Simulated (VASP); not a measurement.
# Adsorption of CH3OH on Si(100), buckled dimers, part 5 of 11

Does CH3OH stick to Si(100), buckled dimers, and does it stay whole? The molecule starts over a lower dimer atom site, upright.

VASP 6.6.1, plane waves and PAW; the level of theory is named at each step.

So far. Step 4 (The free molecule): The run ended after 9 ionic steps, 0.005 eV below its first step, once the forces on the free atoms met EDIFFG = -0.03. Step 4 (The free molecule): Energy at zero smearing: -30.26659 eV.

## 6. Going on with the relaxation

Level of this step: PBE with D3(BJ); plane waves and PAW (Si, H, C, O) (VASP).

The relaxation goes on from its last finished geometry.

File INCAR:

```
SYSTEM = Si24H12CO
PREC = Normal
ENCUT = 400
EDIFF = 1E-05
NELM = 120
ISMEAR = 0
SIGMA = 0.05
LREAL = Auto
ALGO = Fast
GGA = PE
IVDW = 12
NBANDS = 88
LORBIT = 11
LWAVE = .FALSE.
LCHARG = .FALSE.
KPAR = 4
NCORE = 2
IBRION = 2
NSW = 70
ISIF = 2
EDIFFG = -0.05
POTIM = 0.25
MAXMIX = 40
IDIPOL = 3
LDIPOL = .TRUE.
DIPOL = 0.5 0.5 0.453
ISYM = 0
```

File POSCAR:

```
Si24H12CO
1.0
    7.7074639149      0.0000000000      0.0000000000
    0.0000000000      7.7074639149      0.0000000000
    0.0000000000      0.0000000000     26.4012189265
Si H C O
24 12 1 1
Selective dynamics
Direct
    0.0000000000      0.0000000000      0.3220597500  F F F
    0.5000000000      0.0000000000      0.3220597500  F F F
    0.0000000000      0.5000000000      0.3220597500  F F F
    0.5000000000      0.5000000000      0.3220597500  F F F
    0.2500000000      0.0000000000      0.3736672200  F F F
    0.7500000000      0.0000000000      0.3736672200  F F F
    0.2500000000      0.5000000000      0.3736672200  F F F
    0.7500000000      0.5000000000      0.3736672200  F F F
    0.2496228495      0.2492302127      0.4234473773  T T T
    0.7543985582      0.2505822892      0.4231305206  T T T
    0.2493304530      0.7482329084      0.4284754122  T T T
    0.7516138946      0.7500900585      0.4285360578  T T T
    0.0012018148      0.2554128952      0.4751967898  T T T
    0.5022847398      0.2465810155      0.4715055433  T T T
    0.0009150104      0.7478120310      0.4835830561  T T T
    0.5009046823      0.7480644265      0.4815926056  T T T
    0.0136383108      0.0129272028      0.5310948973  T T T
    0.4829226947      0.0102306332      0.5298034429  T T T
    0.9950315756      0.4884698272      0.5341613419  T T T
    0.5160902300      0.4819759677      0.5272148092  T T T
    0.2508496785      0.0765395880      0.5867109613  T T T
    0.7473433045      0.1247715462      0.5584916419  T T T
    0.2606730076      0.3819445963      0.5670154980  T T T
    0.7463265073      0.4173202073      0.5859390140  T T T
    0.0000000000      0.1430561400      0.2840777900  F F F
    0.0000000000      0.8569438600      0.2840777900  F F F
    0.5000000000      0.1430561400      0.2840777900  F F F
    0.5000000000      0.8569438600      0.2840777900  F F F
    0.0000000000      0.6430561400      0.2840777900  F F F
    0.0000000000      0.3569438600      0.2840777900  F F F
    0.5000000000      0.6430561400      0.2840777900  F F F
    0.5000000000      0.3569438600      0.2840777900  F F F
    0.0910062380      0.4473441197      0.6720118637  T T T
    0.4452623237      0.4819724375      0.6333213735  T T T
    0.2542540787      0.2847304496      0.6824177743  T T T
    0.2775411274      0.5002395116      0.7101754883  T T T
    0.2299190409      0.4243572832      0.6779074132  T T T
    0.3145208824      0.4882225325      0.6318853981  T T T
```

File KPOINTS:

```
Automatic mesh
0
Gamma
3 3 1
0 0 0
```

PAW data sets: Si, H, C and O (PBE family, release 64).

The run is started by

```console
$ mpirun -np 8 vasp_std
```

What it wrote:

```text
[... set-up lines as in an earlier step ...]
 entering main loop
       N       E                     dE             d eps       ncg     rms          rms(c)
DAV:   1     0.555410822298E+03    0.55541E+03   -0.33274E+04   880   0.795E+02
DAV:   2    -0.106957907200E+03   -0.66237E+03   -0.63647E+03  1224   0.178E+02
DAV:   3    -0.186506918875E+03   -0.79549E+02   -0.78652E+02  1152   0.625E+01
DAV:   4    -0.189257433797E+03   -0.27505E+01   -0.27394E+01  1184   0.133E+01
DAV:   5    -0.189379457201E+03   -0.12202E+00   -0.12196E+00  1312   0.270E+00    0.210E+01
RMM:   6    -0.183509691078E+03    0.58698E+01   -0.66190E+00   883   0.514E+00    0.121E+01
RMM:   7    -0.181707396610E+03    0.18023E+01   -0.82509E+00   888   0.597E+00    0.267E+00
RMM:   8    -0.181575446465E+03    0.13195E+00   -0.82108E-01   897   0.238E+00    0.102E+00
RMM:   9    -0.181552004591E+03    0.23442E-01   -0.23154E-01   917   0.118E+00    0.438E-01
RMM:  10    -0.181550074161E+03    0.19304E-02   -0.54124E-02  1023   0.582E-01    0.286E-01
RMM:  11    -0.181545293662E+03    0.47805E-02   -0.17807E-02   887   0.317E-01    0.122E-01
RMM:  12    -0.181546051382E+03   -0.75772E-03   -0.64824E-03   980   0.181E-01    0.103E-01
RMM:  13    -0.181548249289E+03   -0.21979E-02   -0.32732E-03   912   0.124E-01    0.571E-02
RMM:  14    -0.181549991439E+03   -0.17422E-02   -0.15117E-03   908   0.850E-02    0.387E-02
RMM:  15    -0.181551854930E+03   -0.18635E-02   -0.78859E-04   912   0.598E-02    0.249E-02
RMM:  16    -0.181552663257E+03   -0.80833E-03   -0.24003E-04   971   0.352E-02    0.162E-02
RMM:  17    -0.181553047744E+03   -0.38449E-03   -0.86430E-05   796   0.218E-02    0.775E-03
RMM:  18    -0.181553278966E+03   -0.23122E-03   -0.29237E-05   641   0.124E-02    0.424E-03
RMM:  19    -0.181553424248E+03   -0.14528E-03   -0.20863E-05   618   0.821E-03    0.321E-03
RMM:  20    -0.181553508050E+03   -0.83801E-04   -0.80781E-06   598   0.555E-03    0.146E-03
RMM:  21    -0.181553564849E+03   -0.56799E-04   -0.60574E-06   583   0.392E-03    0.120E-03
RMM:  22    -0.181553603540E+03   -0.38690E-04   -0.24803E-06   472   0.278E-03    0.493E-04
RMM:  23    -0.181553619657E+03   -0.16118E-04   -0.10984E-06   376   0.221E-03    0.386E-04
RMM:  24    -0.181553625931E+03   -0.62743E-05   -0.53718E-07   341   0.203E-03
   1 F= -.18798877E+03 E0= -.18798877E+03  d E =-.187989E+03
 curvature:   0.00 expect dE= 0.000E+00 dE for cont linesearch  0.000E+00
 trial: gam= 0.00000 g(F)=  0.721E-02 g(S)=  0.000E+00 ort = 0.000E+00 (trialstep = 0.100E+01)
 search vector abs. value=  0.721E-02
 bond charge predicted
       N       E                     dE             d eps       ncg     rms          rms(c)
DAV:   1    -0.181556094221E+03   -0.24746E-02   -0.26959E-01  1008   0.149E+00    0.126E-01
RMM:   2    -0.181557160947E+03   -0.10667E-02   -0.11873E-02   902   0.271E-01    0.871E-02
RMM:   3    -0.181557094882E+03    0.66066E-04   -0.16211E-03   960   0.113E-01    0.413E-02
RMM:   4    -0.181557122268E+03   -0.27386E-04   -0.29294E-04   901   0.503E-02    0.109E-02
RMM:   5    -0.181557157373E+03   -0.35105E-04   -0.70981E-05   759   0.237E-02    0.547E-03
RMM:   6    -0.181557167238E+03   -0.98654E-05   -0.14816E-05   610   0.109E-02
   2 F= -.18799323E+03 E0= -.18799323E+03  d E =-.445305E-02
[... from here on, the cycles between the ionic steps are left out ...]
   3 F= -.18799348E+03 E0= -.18799348E+03  d E =-.470383E-02
   4 F= -.18799671E+03 E0= -.18799671E+03  d E =-.323505E-02
   5 F= -.18800307E+03 E0= -.18800307E+03  d E =-.959481E-02
   6 F= -.18800046E+03 E0= -.18800046E+03  d E =-.698501E-02
   7 F= -.18800452E+03 E0= -.18800452E+03  d E =-.110413E-01
   8 F= -.18800895E+03 E0= -.18800895E+03  d E =-.442953E-02
   9 F= -.18801073E+03 E0= -.18801073E+03  d E =-.621059E-02
  10 F= -.18801445E+03 E0= -.18801445E+03  d E =-.372719E-02
  11 F= -.18801472E+03 E0= -.18801472E+03  d E =-.398810E-02
  12 F= -.18801568E+03 E0= -.18801568E+03  d E =-.495101E-02
  13 F= -.18801774E+03 E0= -.18801774E+03  d E =-.206494E-02
  14 F= -.18801794E+03 E0= -.18801794E+03  d E =-.226158E-02
  15 F= -.18801974E+03 E0= -.18801974E+03  d E =-.179809E-02
  16 F= -.18802299E+03 E0= -.18802299E+03  d E =-.505401E-02
  17 F= -.18801983E+03 E0= -.18801983E+03  d E =-.189368E-02
  18 F= -.18802342E+03 E0= -.18802342E+03  d E =-.547935E-02
  19 F= -.18802559E+03 E0= -.18802559E+03  d E =-.216756E-02
  20 F= -.18802591E+03 E0= -.18802591E+03  d E =-.248558E-02
  21 F= -.18802677E+03 E0= -.18802677E+03  d E =-.867701E-03
  22 F= -.18802712E+03 E0= -.18802712E+03  d E =-.120971E-02
  23 F= -.18802753E+03 E0= -.18802753E+03  d E =-.413353E-03
  24 F= -.18802797E+03 E0= -.18802797E+03  d E =-.854803E-03
  25 F= -.18802829E+03 E0= -.18802829E+03  d E =-.323397E-03
  26 F= -.18802842E+03 E0= -.18802842E+03  d E =-.451358E-03
  27 F= -.18802873E+03 E0= -.18802873E+03  d E =-.309649E-03
  28 F= -.18802900E+03 E0= -.18802900E+03  d E =-.580046E-03
  29 F= -.18802920E+03 E0= -.18802920E+03  d E =-.198656E-03
  30 F= -.18802957E+03 E0= -.18802957E+03  d E =-.566086E-03
  31 F= -.18802926E+03 E0= -.18802926E+03  d E =-.261354E-03
  32 F= -.18802962E+03 E0= -.18802962E+03  d E =-.623760E-03
  33 F= -.18802988E+03 E0= -.18802988E+03  d E =-.254888E-03
  34 F= -.18803006E+03 E0= -.18803006E+03  d E =-.432926E-03
 curvature:  -2.76 expect dE=-0.134E-02 dE for cont linesearch -0.692E-06
 trial: gam= 0.93856 g(F)=  0.487E-03 g(S)=  0.000E+00 ort = 0.211E-04 (trialstep = 0.698E+00)
 search vector abs. value=  0.209E-02
 bond charge predicted
       N       E                     dE             d eps       ncg     rms          rms(c)
DAV:   1    -0.181562131233E+03   -0.44062E-04   -0.44667E-02  1032   0.596E-01    0.525E-02
RMM:   2    -0.181562211074E+03   -0.79840E-04   -0.11584E-03   948   0.875E-02    0.309E-02
RMM:   3    -0.181562158088E+03    0.52986E-04   -0.18445E-04   828   0.366E-02    0.198E-02
RMM:   4    -0.181562197021E+03   -0.38933E-04   -0.29132E-05   665   0.146E-02    0.105E-02
RMM:   5    -0.181562232565E+03   -0.35544E-04   -0.12482E-05   599   0.899E-03    0.142E-02
RMM:   6    -0.181562243349E+03   -0.10784E-04   -0.41232E-06   531   0.580E-03    0.167E-02
RMM:   7    -0.181562246588E+03   -0.32385E-05   -0.12610E-06   437   0.367E-03
  35 F= -.18803036E+03 E0= -.18803036E+03  d E =-.301100E-03
 trial-energy change:   -0.000301  1 .order   -0.000293   -0.000354   -0.000232
 step:   2.0321(harm=  2.0321)  dis= 0.00271  next Energy=  -188.030573 (dE=-0.515E-03)
 reached required accuracy - stopping structural energy minimisation
```

Run time: 18 min. Hardware: 8 MPI ranks of AMD EPYC 7R43, shared host; peak memory 4.4 GiB.

From OUTCAR (step 6):

```text
   NELECT =     118.0000    total number of electrons

 Edisp (eV)   -6.46796

 dipolmoment           0.000000      0.000000     -0.463248 electrons x Angstroem

 E-fermi :  -0.9228

 k-point     1 :       0.0000    0.0000    0.0000
  band No.  band energies     occupation
    ...
     55      -1.7548      2.00000
     56      -1.7050      2.00000
     57      -1.6695      2.00000
     58      -1.4993      2.00000
     59      -1.4280      2.00000
     60      -0.6662      0.00000
     61      -0.0064      0.00000
     62       0.0701      0.00000
     63       0.2107      0.00000
     64       0.4697      0.00000
    ...

 Edisp (eV)   -6.46811

  Total      -6.59267     4.22809    -6.56333    -0.07959     0.34689    -0.17278
  in kB      -6.73481     4.31924    -6.70483    -0.08131     0.35437    -0.17650
  external pressure =       -3.04 kB  Pullay stress =        0.00 kB

 POSITION                                       TOTAL-FORCE (eV/Angst)
 -----------------------------------------------------------------------------------
      0.00000      0.00000      8.50277        -0.021224     -0.185696     -0.332529
      3.85373      0.00000      8.50277         0.007180     -0.115317     -0.270127
      0.00000      3.85373      8.50277        -0.018328      0.155324     -0.318138
      3.85373      3.85373      8.50277         0.005623      0.141782     -0.286387
      1.92687      0.00000      9.86527        -0.125217     -0.418942     -0.305048
      5.78060      0.00000      9.86527         0.160389     -0.296429     -0.321176
      1.92687      3.85373      9.86527        -0.035767      0.289051     -0.302580
      5.78060      3.85373      9.86527         0.054809      0.404787     -0.299126
      1.92064      1.92040     11.15420         0.002804     -0.001297      0.007717
      5.81462      1.93065     11.15194        -0.020079      0.002388     -0.012177
      1.92066      5.77233     11.28563         0.006355     -0.010118      0.005531
      5.79240      5.78945     11.28552        -0.010177     -0.015985      0.001716
      0.00977      1.96414     12.50458        -0.004477      0.007086      0.000714
      3.87181      1.90409     12.41220         0.008306     -0.000277      0.004852
      0.00167      5.78247     12.71889        -0.005672     -0.015671      0.001910
      3.85693      5.78305     12.66820         0.004183     -0.006957      0.015960
      0.12939      0.10108     13.98051        -0.011009     -0.001702      0.002329
      3.73819      0.08956     13.94291         0.002183     -0.013063     -0.002863
      7.61629      3.77283     14.03996        -0.011542      0.004902     -0.003643
      3.93507      3.72528     13.85844        -0.010656     -0.000092     -0.004652
      1.94766      0.60823     15.43845         0.006513      0.011337     -0.008535
      5.77845      0.95621     14.69732        -0.009737      0.008943     -0.009127
      1.95945      2.96149     14.90774         0.005044      0.000319     -0.015702
      5.70669      3.21769     15.40143        -0.007943      0.004741     -0.019914
[...]
-----------------------------------------------------------------------------------
    total drift:                               -0.010416     -0.013568      0.033958

  FREE ENERGIE OF THE ION-ELECTRON SYSTEM (eV)
  ---------------------------------------------------
  free  energy   TOTEN  =      -188.0303590233 eV

  energy  without entropy=     -188.0303590233  energy(sigma->0) =     -188.03035902

 vacuum level on the upper side and lower side of the slab         2.457         3.867

[... 6 parts as in an earlier step ...]

[... 8 further parts left out ...]
```

Step by step (22 of 35):

```tsv
step	energy less that of the first step (eV)	largest force (eV/Å)
1	0.0000	0.2653
3	-0.0047	0.3655
4	-0.0079	0.2900
6	-0.0117	0.5171
7	-0.0157	0.2907
9	-0.0220	0.3179
11	-0.0259	0.4077
12	-0.0269	0.2509
14	-0.0292	0.1200
16	-0.0342	0.1079
17	-0.0311	0.2266
19	-0.0368	0.1386
20	-0.0371	0.2523
22	-0.0383	0.0746
24	-0.0392	0.0843
25	-0.0395	0.0559
27	-0.0400	0.0507
29	-0.0404	0.1002
30	-0.0408	0.0621
32	-0.0409	0.0875
33	-0.0411	0.0640
35	-0.0416	0.0340
```

The atoms that moved most (Å):

```tsv
atom	dx	dy	dz	length
Si19	-0.053	0.008	-0.063	0.082
Si24	-0.046	0.001	-0.068	0.082
Si23	-0.050	0.018	-0.062	0.082
Si20	-0.043	0.010	-0.061	0.075
H36	0.024	0.025	-0.051	0.062
Si21	0.014	0.018	-0.051	0.056
Si15	-0.005	0.019	-0.048	0.052
Si22	0.018	-0.005	-0.048	0.051
```

The relaxed structure:

```xyz
38
Lattice="7.7075 0.0000 0.0000 0.0000 7.7075 0.0000 0.0000 0.0000 26.4012" Properties=species:S:1:pos:R:3
Si    0.0000    0.0000    8.5028
Si    3.8537    0.0000    8.5028
Si    0.0000    3.8537    8.5028
Si    3.8537    3.8537    8.5028
Si    1.9269    0.0000    9.8653
Si    5.7806    0.0000    9.8653
Si    1.9269    3.8537    9.8653
Si    5.7806    3.8537    9.8653
Si    1.9206    1.9204   11.1542
Si    5.8146    1.9307   11.1519
Si    1.9207    5.7723   11.2856
Si    5.7924    5.7895   11.2855
Si    0.0098    1.9641   12.5046
Si    3.8718    1.9041   12.4122
Si    0.0017    5.7825   12.7189
Si    3.8569    5.7831   12.6682
Si    0.1294    0.1011   13.9805
Si    3.7382    0.0896   13.9429
Si    7.6163    3.7728   14.0400
Si    3.9351    3.7253   13.8584
Si    1.9477    0.6082   15.4384
Si    5.7784    0.9562   14.6973
Si    1.9595    2.9615   14.9077
Si    5.7067    3.2177   15.4014
H     0.0000    1.1026    7.5000
H     0.0000    6.6049    7.5000
H     3.8537    1.1026    7.5000
H     3.8537    6.6049    7.5000
H     0.0000    4.9563    7.5000
H     0.0000    2.7511    7.5000
H     3.8537    4.9563    7.5000
H     3.8537    2.7511    7.5000
H     0.6969    3.4634   17.7309
H     3.4085    3.6961   16.6919
H     1.9656    2.2112   17.9958
H     2.1633    3.8805   18.6985
C     1.7719    3.2859   17.8630
O     2.4104    3.7534   16.6347
```

This step gave:

```yaml
electronic_cycles: 217
electrons: 118
free_energy_toten: -188.0304 eV
fermi_energy: -0.9228 eV
dipole_moment: 0, 0, -0.4632 e·Å
gap_on_the_k_mesh: 0.5694 eV
least_direct_gap_on_the_k_mesh: 0.7383 eV
```

The run ended after 35 ionic steps, 0.042 eV below its first step, once the forces on the free atoms met EDIFFG = -0.05.

[end of part 5 of 11]

[Lines on the potential files, build, host, timing and source positions are cut from VASP's logs without a mark.]

[Logs are printed without paths, hosts, clocks, repeated set-up lines and the standing remarks that a program may print on its own settings, such as how far it seeks lower states.]

[Hosts, paths, dates, database ids (printed as entryN), source tags and the programs' standing remarks are cut or masked in the printed files.]

[Runs that stopped without an error message from VASP are left out.]

[In band tables of VASP the shares of atoms and orbitals are scaled to a sum of 1 inside the atoms' spheres.]
